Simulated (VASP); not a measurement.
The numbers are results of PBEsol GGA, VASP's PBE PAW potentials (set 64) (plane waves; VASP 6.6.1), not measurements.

The input files of a VASP run:

### KPOINTS
```
Automatic mesh
0
Gamma
8 8 2
0 0 0
```

**INCAR**
```
SYSTEM = Ga4AsSb3
PREC = Accurate; ENCUT = 400; LREAL = .FALSE.
LASPH = .TRUE.
EDIFF = 1E-6; NELM = 100; ALGO = Normal
LMAXMIX = 4
ISMEAR = 1; SIGMA = 0.1
GGA = PS
IBRION = 2; NSW = 60; ISIF = 3
EDIFFG = -0.02
LWAVE = .FALSE.; LCHARG = .FALSE.
```

POSCAR:
```
Ga4AsSb3
1
    0.0000000000     3.0074810413     3.0074810413
    3.0074810413     0.0000000000     3.0074810413
   11.9784292361    11.9784292361     0.0514949289
Ga Sb As
4 3 1
Direct
  0.0146359499   0.0146359499   0.9890230376
  0.0052182973   0.0052182973   0.2460862771
  0.9954885148   0.9954885148   0.5033836139
  0.9835826504   0.9835826504   0.7623130122
  0.2590973173   0.2590973173   0.0556770120
  0.2501220797   0.2501220797   0.3124084402
  0.2403397688   0.2403397688   0.5697451734
  0.2515154218   0.2515154218   0.8113634336
```

POTCAR, in this order: Ga_d Sb As (PBE.64 set). Program: vasp_std.

Output

File OUTCAR:
```
 ion  position               nearest neighbor table
   1  0.015  0.015  0.989-   8 2.45   5 2.62   5 2.62   5 2.62
   2  0.005  0.005  0.246-   6 2.62   6 2.62   6 2.62   5 2.63
   3  0.995  0.995  0.503-   7 2.62   7 2.62   7 2.62   6 2.64
   4  0.984  0.984  0.762-   8 2.55   8 2.55   8 2.55   7 2.66
   5  0.259  0.259  0.056-   1 2.62   1 2.62   1 2.62   2 2.63
   6  0.250  0.250  0.312-   2 2.62   2 2.62   2 2.62   3 2.64
   7  0.240  0.240  0.570-   3 2.62   3 2.62   3 2.62   4 2.66
   8  0.252  0.252  0.811-   1 2.45   4 2.55   4 2.55   4 2.55
  LATTYP: Found a trigonal (rhomboedric) cell.
 ALAT       =    14.0185150255
 COS(alpha) =     0.9539741547
 Subroutine PRICEL returns:
 Original cell was already a primitive cell.
 Subroutine GETGRP returns: Found  6 space group operations
The static configuration has the point symmetry C_3v.
The dynamic configuration has the point symmetry C_3v.
 Subroutine INISYM returns: Found  6 space group operations
 Subroutine IBZKPT returns following result:
 Found     20 irreducible k-points:

 Following reciprocal coordinates:
            Coordinates               Weight
  0.000000  0.000000  0.000000      1.000000
  0.125000  0.000000 -0.000000      6.000000
  0.250000  0.000000 -0.000000      6.000000
  0.375000  0.000000  0.000000      6.000000
  0.500000  0.000000 -0.000000      3.000000
  0.125000  0.125000  0.000000      6.000000
  0.250000  0.125000  0.000000      6.000000
  0.375000  0.125000  0.000000     12.000000
  0.500000  0.125000 -0.000000     12.000000
 -0.375000  0.125000 -0.000000     12.000000
 -0.250000  0.125000 -0.000000     12.000000
 -0.125000  0.125000  0.000000      6.000000
  0.500000  0.250000  0.000000      6.000000
 -0.375000  0.250000  0.000000      6.000000
  0.375000  0.375000  0.000000      6.000000
 -0.375000  0.375000  0.000000      6.000000
  0.000000  0.000000  0.500000      1.000000
  0.250000  0.000000  0.500000      6.000000
  0.500000  0.000000  0.500000      3.000000
  0.500000  0.250000  0.500000      6.000000
   k-points           NKPTS =     20   k-points in BZ     NKDIM =     20   number of bands    NBANDS=     43
   number of dos      NEDOS =    301   number of ions     NIONS =      8
   total plane-waves  NPLWV =  87808
   dimension x,y,z NGX =    28 NGY =   28 NGZ =  112
   dimension x,y,z NGXF=    56 NGYF=   56 NGZF=  224
   ions per type =               4   3   1
   PREC   = accura    normal or accurate (medium, high low for compatibility)
   ISTART =      0    job   : 0-new  1-cont  2-samecut
   ICHARG =      2    charge: 1-file 2-atom 10-const
   ISPIN  =      1    spin polarized calculation?
   LNONCOLLINEAR =      F non collinear calculations
   LSORBIT =      F    spin-orbit coupling
   INIWAV =      1    electr: 0-lowe 1-rand  2-diag
   ENCUT  =  400.0 eV  29.40 Ry    5.42 a.u.   6.94  6.94 27.63*2*pi/ulx,y,z
   NELM   =    100;   NELMIN=  2; NELMDL= -5     # of ELM steps
   EDIFF  = 0.1E-05   stopping-criterion for ELM
   LREAL  =      F    real-space projection
   NLSPLINE    = F    spline interpolate recip. space projectors
   LMAXMIX     =    4 max onsite mixed and CHGCAR
   VOSKOWN=      0    Vosko Wilk Nusair interpolation
   EDIFFG = -.2E-01   stopping-criterion for IOM
   NSW    =     60    number of steps for IOM
   NBLOCK =      1;   KBLOCK =     60    inner block; outer block
   IBRION =      2    ionic relax: 0-MD 1-quasi-New 2-CG
   NFREE  =      1    steps in history (QN), initial steepest desc. (CG)
   ISIF   =      3    stress and relaxation
   ISYM   =      2    0-nonsym 1-usesym 2-fastsym
   TEIN   =    0.0    initial temperature
   TEBEG  =    0.0;   TEEND  =   0.0 temperature during run
   SMASS  =  -3.00    Nose mass-parameter (am)
   PSTRESS=    0.0 pullay stress
   NELECT =      72.0000    total number of electrons
...
```

### OSZICAR
```
       N       E                     dE             d eps       ncg     rms          rms(c)
DAV:   1     0.534821074172E+03    0.53482E+03   -0.27945E+04  1731   0.188E+03
DAV:   2     0.450636852007E+02   -0.48976E+03   -0.48020E+03  1896   0.476E+02
DAV:   3    -0.292861604919E+02   -0.74350E+02   -0.72209E+02  1975   0.150E+02
DAV:   4    -0.337107290766E+02   -0.44246E+01   -0.43763E+01  2084   0.372E+01
DAV:   5    -0.338310446588E+02   -0.12032E+00   -0.12005E+00  2197   0.613E+00    0.636E+00
DAV:   6    -0.334398908913E+02    0.39115E+00   -0.64371E-01  2319   0.928E+00    0.371E+00
DAV:   7    -0.333335517658E+02    0.10634E+00   -0.42222E-01  2074   0.413E+00    0.622E-01
DAV:   8    -0.333321113861E+02    0.14404E-02   -0.79892E-02  2179   0.318E+00    0.167E-01
DAV:   9    -0.333333275798E+02   -0.12162E-02   -0.96820E-03  2082   0.979E-01    0.878E-02
DAV:  10    -0.333335895928E+02   -0.26201E-03   -0.10023E-03  2234   0.478E-01    0.441E-02
DAV:  11    -0.333337181047E+02   -0.12851E-03   -0.34465E-04  1920   0.153E-01    0.124E-02
DAV:  12    -0.333337286347E+02   -0.10530E-04   -0.51177E-05  2161   0.126E-01    0.707E-03
DAV:  13    -0.333337326044E+02   -0.39696E-05   -0.17254E-05  2277   0.300E-02    0.295E-03
DAV:  14    -0.333337337142E+02   -0.11098E-05   -0.20308E-06  1486   0.141E-02    0.993E-04
DAV:  15    -0.333337338168E+02   -0.10261E-06   -0.24754E-07  1025   0.732E-03
   1 F= -.33333734E+02 E0= -.33333813E+02  d E =-.333337E+02
       N       E                     dE             d eps       ncg     rms          rms(c)
DAV:   1    -0.333397876008E+02   -0.60539E-02   -0.34361E-01  1902   0.278E+00    0.384E-01
DAV:   2    -0.333376034079E+02    0.21842E-02   -0.14762E-02  2210   0.120E+00    0.228E-01
DAV:   3    -0.333359428621E+02    0.16605E-02   -0.40921E-03  2004   0.534E-01    0.256E-02
DAV:   4    -0.333360598312E+02   -0.11697E-03   -0.13384E-03  1914   0.281E-01    0.206E-02
DAV:   5    -0.333360547092E+02    0.51221E-05   -0.51265E-05  2670   0.450E-02    0.138E-02
DAV:   6    -0.333360513824E+02    0.33267E-05   -0.12162E-05  1763   0.301E-02    0.257E-03
DAV:   7    -0.333360516816E+02   -0.29913E-06   -0.32076E-06  1507   0.136E-02
   2 F= -.33336052E+02 E0= -.33336170E+02  d E =-.231786E-02
       N       E                     dE             d eps       ncg     rms          rms(c)
DAV:   1    -0.333374011284E+02   -0.13497E-02   -0.95426E-02  1906   0.147E+00    0.203E-01
DAV:   2    -0.333367949862E+02    0.60614E-03   -0.41465E-03  2220   0.661E-01    0.121E-01
DAV:   3    -0.333363338892E+02    0.46110E-03   -0.11688E-03  1984   0.289E-01    0.137E-02
DAV:   4    -0.333363664969E+02   -0.32608E-04   -0.37812E-04  1900   0.153E-01    0.110E-02
DAV:   5    -0.333363652253E+02    0.12715E-05   -0.16375E-05  2488   0.320E-02    0.750E-03
DAV:   6    -0.333363643690E+02    0.85629E-06   -0.45339E-06  1831   0.349E-02
   3 F= -.33336364E+02 E0= -.33336503E+02  d E =-.263055E-02
       N       E                     dE             d eps       ncg     rms          rms(c)
DAV:   1    -0.333374331358E+02   -0.10679E-02   -0.23838E-01  2032   0.254E+00    0.198E-01
DAV:   2    -0.333373327845E+02    0.10035E-03   -0.10225E-02  2226   0.868E-01    0.905E-02
DAV:   3    -0.333371394804E+02    0.19330E-03   -0.82402E-04  2508   0.248E-01    0.230E-02
DAV:   4    -0.333371216337E+02    0.17847E-04   -0.14306E-04  1826   0.150E-01    0.928E-03
DAV:   5    -0.333371195105E+02    0.21232E-05   -0.15641E-05  2229   0.738E-02    0.489E-03
DAV:   6    -0.333371195174E+02   -0.68721E-08   -0.71556E-06  1744   0.307E-02
   4 F= -.33337120E+02 E0= -.33337297E+02  d E =-.755148E-03
       N       E                     dE             d eps       ncg     rms          rms(c)
DAV:   1    -0.333371241521E+02   -0.46416E-05   -0.69140E-04  2071   0.139E-01    0.106E-02
DAV:   2    -0.333371240146E+02    0.13753E-06   -0.30077E-05  2229   0.498E-02    0.515E-03
DAV:   3    -0.333371232456E+02    0.76893E-06   -0.25083E-06  1342   0.309E-02
   5 F= -.33337123E+02 E0= -.33337302E+02  d E =-.758877E-03
       N       E                     dE             d eps       ncg     rms          rms(c)
DAV:   1    -0.333376554462E+02   -0.53143E-03   -0.25376E-02  2016   0.111E+00    0.134E-01
DAV:   2    -0.333373804718E+02    0.27497E-03   -0.22985E-03  1987   0.526E-01    0.613E-02
DAV:   3    -0.333372847668E+02    0.95705E-04   -0.29800E-04  2907   0.139E-01    0.168E-02
DAV:   4    -0.333372780992E+02    0.66677E-05   -0.44470E-05  1917   0.903E-02    0.504E-03
DAV:   5    -0.333372780344E+02    0.64763E-07   -0.67578E-06  1925   0.424E-02
   6 F= -.33337278E+02 E0= -.33337460E+02  d E =-.154789E-03
```

### OUTCAR
```
------------------------ aborting loop because EDIFF is reached ----------------------------------------
  FORCE on cell =-STRESS in cart. coord.  units (eV):
  Direction    XX          YY          ZZ          XY          YZ          ZX
  --------------------------------------------------------------------------------------
  Total        0.0720083      0.0720083      0.0720083      0.0116010     -0.0116010     -0.0116010
  in kB        0.5337225      0.5337225      0.5337225      0.0859861     -0.0859861     -0.0859861
  external PRESSURE =       0.5337225 kB  Pullay stress =       0.0000000 kB
  volume of cell :      216.16
      direct lattice vectors                 reciprocal lattice vectors
    -0.000000000  3.001216035  3.001216035    -0.166625261  0.166573013  0.166625261
     3.001216035 -0.000000000  3.001216035     0.166573013 -0.166625261  0.166625261
    12.001101004 12.001101004  0.003763135     0.041669377  0.041669377 -0.041669377
 POSITION                                       TOTAL-FORCE (eV/Angst)
 -----------------------------------------------------------------------------------
     11.91537     11.91537      0.08949         0.006425      0.006425     -0.006425
      2.96830      2.96830      0.03292         0.005111      0.005111     -0.005111
      9.02801      9.02801      5.97807        -0.005367     -0.005367      0.005367
     12.08930     12.08930      5.91800         0.001982      0.001982     -0.001982
      1.44663      1.44663      1.55459         0.008784      0.008784     -0.008784
      4.50277      4.50277      1.49966        -0.001575     -0.001575      0.001575
      7.55757      7.55757      1.44608        -0.009524     -0.009524      0.009524
     10.50038     10.50038      1.50448        -0.005837     -0.005837      0.005837
 -----------------------------------------------------------------------------------
    total drift:                                0.001299      0.001299     -0.001288
  FREE ENERGIE OF THE ION-ELECTRON SYSTEM (eV)
  ---------------------------------------------------
  free  energy   TOTEN  =       -33.3372780344 eV

  energy  without entropy=      -33.3378246418  energy(sigma->0) =      -33.33746024

 reached required accuracy - stopping structural energy minimisation
```
(Selected blocks of OUTCAR.)

### CONTCAR
```
Ga4AsSb3
   1.00000000000000
    -0.0000000000000980    3.0012160346632708    3.0012160346634675
     3.0012160346632708   -0.0000000000000980    3.0012160346634675
    12.0011010035158332   12.0011010035158332    0.0037631349372827
  Ga              Sb              As
     4     3     1
Direct
     0.0142891151269498    0.0142891151269498    0.9892831636797844
     0.0053295329705181    0.0053295329705181    0.2460028503471074
     0.9956254662578842    0.9956254662578842    0.5032809003065869
     0.9854561341103149    0.9854561341103149    0.7609078994172690
     0.2589580167025280    0.2589580167025280    0.0557814874480982
     0.2496465643851912    0.2496465643851912    0.3127650766861079
     0.2405588906248943    0.2405588906248943    0.5695808320313293
     0.2501362798217123    0.2501362798217123    0.8123977900837166
```

### OUTCAR
```
 val. band max:        4.5463889667   @ k =   0.0000   0.0000   0.5000

 cond. band min:       4.6965844319   @ k =   0.0000   0.0000   0.0000


 Fermi energy:         4.6104578347

 k-point     1 :       0.0000    0.0000    0.0000
  band No.  band energies     occupation
      1     -10.5611      2.00000
      2     -10.5239      2.00000
      3     -10.5239      2.00000
      4     -10.4802      2.00000
      5     -10.4802      2.00000
      6     -10.3775      2.00000
      7     -10.3640      2.00000
      8     -10.3533      2.00000
      9     -10.3533      2.00000
     10     -10.3464      2.00000
     11     -10.3464      2.00000
     12     -10.3431      2.00000
     13     -10.3110      2.00000
     14     -10.3110      2.00000
     15     -10.3038      2.00000
     16     -10.3038      2.00000
     17     -10.2975      2.00000
     18     -10.2975      2.00000
     19     -10.2565      2.00000
     20     -10.2565      2.00000
     21      -7.5318      2.00000
     22      -6.6824      2.00000
     23      -6.3836      2.00000
     24      -5.5033      2.00000
     25      -1.9137      2.00000
     26       0.3899      2.00000
     27       0.5275      2.00000
     28       3.0985      2.00000
     29       3.0985      2.00000
     30       3.8519      2.00000
     31       3.8519      2.00000
     32       4.0240      2.00000
     33       4.0983      2.00000
     34       4.0983      2.00000
     35       4.5266      1.99837
     36       4.6966     -0.00821
     37       4.6966     -0.00822
     38       5.2641     -0.00000
     39       5.5883     -0.00000
     40       5.8181     -0.00000
     41       7.5256      0.00000
     42       7.5257      0.00000
     43       7.5490      0.00000

 k-point     2 :       0.1250    0.0000   -0.0000
  band No.  band energies     occupation
      1     -10.5623      2.00000
      2     -10.5262      2.00000
      3     -10.5214      2.00000
      4     -10.4813      2.00000
      5     -10.4799      2.00000
...
```

The "val. band max" and "cond. band min" lines don't show a real gap: they follow the smeared occupations. 72 electrons fill 36 bands, and bands 36 and 37 touch at Γ, so there is no gap at this level. PBEsol tends to make gaps too small, and can close those of narrow-gap semiconductors.

Unless said otherwise, spin-orbit coupling is left out, though it shifts the bands of the heavy elements here.

The structure was generated: Ga4AsSb3 was put into an ordered model structure (R3m), which need not be its known phase. This run relaxes it. Symmetry was kept, so distortions that lower it aren't found. The start is the result of an earlier pass.
